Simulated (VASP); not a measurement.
Data:

```
SrF2
1.0
    0.00000     2.88305     2.88305
    2.88305     0.00000     2.88305
    2.88305     2.88305     0.00000
Sr F
1 2
Direct
  0.00000   0.00000   0.00000
  0.25000   0.25000   0.25000
  0.75000   0.75000   0.75000
```

Calculation: PBEsol GGA, VASP's PBE PAW potentials (set 64) (plane waves; VASP). Settings: 600 eV cut-off, 6×6×6 Γ-centred mesh, Gaussian smearing of 0.050 eV, potentials Sr_sv F.

Each row applies one change to this cell, which was relaxed at other settings and keeps the small stress of the first row; at a fixed cut-off the stress holds a Pulay part, so it need not integrate to ΔE exactly. Stress is in GPa, positive when the cell is compressed; gaps are those on the k-mesh, and 0.00 means metallic.

```json
[
 {"change": "none", "ΔE (meV/atom)": "0.0", "σxx": "-0.02", "σyy": "-0.02", "σzz": "-0.02", "largest shear component, with its sign (GPa)": "0.00", "largest force (eV/Å)": "0.000", "gap (eV)": "6.85"},
 {"change": "uniaxial strain of +2.0 % along x", "ΔE (meV/atom)": "1.8", "σxx": "-2.45", "σyy": "-0.90", "σzz": "-0.90", "largest shear component, with its sign (GPa)": "0.00", "largest force (eV/Å)": "0.000", "gap (eV)": "6.71"},
 {"change": "shear strain γ_xy = -2.0 %", "ΔE (meV/atom)": "0.8", "σxx": "0.03", "σyy": "0.03", "σzz": "0.03", "largest shear component, with its sign (GPa)": "0.86", "largest force (eV/Å)": "0.062", "gap (eV)": "6.85"},
 {"change": "atom 3 (F) moved by -0.200 Å along y", "ΔE (meV/atom)": "26.9", "σxx": "0.77", "σyy": "0.99", "σzz": "0.77", "largest shear component, with its sign (GPa)": "-2.18", "largest force (eV/Å)": "0.816", "gap (eV)": "6.76"},
 {"change": "biaxial strain of +2.0 % in the yz plane", "ΔE (meV/atom)": "5.3", "σxx": "-1.68", "σyy": "-3.19", "σzz": "-3.19", "largest shear component, with its sign (GPa)": "0.00", "largest force (eV/Å)": "0.000", "gap (eV)": "6.57"},
 {"change": "atom 1 (Sr) moved by 0.025 Å along y", "ΔE (meV/atom)": "0.5", "σxx": "0.01", "σyy": "0.00", "σzz": "0.01", "largest shear component, with its sign (GPa)": "0.00", "largest force (eV/Å)": "0.115", "gap (eV)": "6.85"},
 {"change": "isotropic strain of -4.0 %", "ΔE (meV/atom)": "…", "σxx": "…", "σyy": "…", "σzz": "…", "largest shear component, with its sign (GPa)": "…", "largest force (eV/Å)": "…", "gap (eV)": "…"},
 {"change": "atom 1 (Sr) moved by -0.150 Å along x", "ΔE (meV/atom)": "…", "σxx": "…", "σyy": "…", "σzz": "…", "largest shear component, with its sign (GPa)": "…", "largest force (eV/Å)": "…", "gap (eV)": "…"},
 {"change": "biaxial strain of -0.5 % in the xz plane", "ΔE (meV/atom)": "0.7", "σxx": "0.87", "σyy": "0.48", "σzz": "0.87", "largest shear component, with its sign (GPa)": "0.00", "largest force (eV/Å)": "0.000", "gap (eV)": "6.89"}
]
```

Fill in the missing entries.

- isotropic strain of -4.0 %, ΔE (meV/atom): 65.8
- isotropic strain of -4.0 %, σxx: 12.06
- isotropic strain of -4.0 %, σyy: 12.06
- isotropic strain of -4.0 %, σzz: 12.06
- isotropic strain of -4.0 %, largest shear component, with its sign (GPa): 0.00
- isotropic strain of -4.0 %, largest force (eV/Å): 0.000
- isotropic strain of -4.0 %, gap (eV): 7.53
- atom 1 (Sr) moved by -0.150 Å along x, ΔE (meV/atom): 17.3
- atom 1 (Sr) moved by -0.150 Å along x, σxx: 0.46
- atom 1 (Sr) moved by -0.150 Å along x, σyy: 0.95
- atom 1 (Sr) moved by -0.150 Å along x, σzz: 0.95
- atom 1 (Sr) moved by -0.150 Å along x, largest shear component, with its sign (GPa): 0.00
- atom 1 (Sr) moved by -0.150 Å along x, largest force (eV/Å): 0.696
- atom 1 (Sr) moved by -0.150 Å along x, gap (eV): 6.81

Failed runs are left out, and for metals the shear rows, which the mesh's noise covers.

The compound is SrF2 in the fluorite structure.
